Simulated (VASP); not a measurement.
```
CdTe
1.0
    4.67131     0.00000     0.00000
   -2.33565     4.04547     0.00000
    0.00000     0.00000     7.64397
Cd Te
2 2
Cartesian
  0.00000   2.69698   0.00355
  2.33566   1.34849   3.82553
  0.00000   2.69698   2.86294
  2.33566   1.34849   6.68492
```

Method: PBE GGA, VASP's PBE PAW potentials (set 64) (plane waves; VASP). Numerical set-up: 400 eV cut-off, Gaussian smearing of 0.050 eV, potentials Cd Te.

Unless said otherwise, spin-orbit coupling is left out, though it shifts the bands of the heavy elements here.

Task: Give the energies of bands 13 to 21 at the high-symmetry points, in eV from the valence-band maximum.

Result: 
| band | Γ | M | K | A | L | H |
|---|---|---|---|---|---|---|
| 13 | -4.13 | -4.08 | -3.74 | -2.61 | -4.06 | -4.00 |
| 14 | -0.72 | -3.55 | -3.74 | -2.61 | -4.06 | -4.00 |
| 15 | -0.72 | -2.46 | -2.74 | -0.38 | -1.29 | -2.23 |
| 16 | -0.06 | -1.68 | -1.77 | -0.38 | -1.29 | -2.23 |
| 17 | 0.00 | -1.28 | -1.77 | -0.38 | -1.24 | -1.05 |
| 18 | 0.00 | -0.70 | -1.58 | -0.38 | -1.24 | -1.05 |
| 19 | 0.62 | 2.47 | 3.48 | 1.93 | 2.24 | 2.85 |
| 20 | 1.59 | 2.59 | 3.96 | 1.93 | 2.24 | 2.85 |
| 21 | 4.56 | 4.13 | 3.96 | 4.99 | 3.87 | 5.07 |

The gap is direct, 0.62 eV, from the valence maximum at Γ to the conduction minimum at Γ.

The structure comes from a computed database's CdTe entry (P6_3mc); how it stands against other phases isn't given here. It was relaxed first.
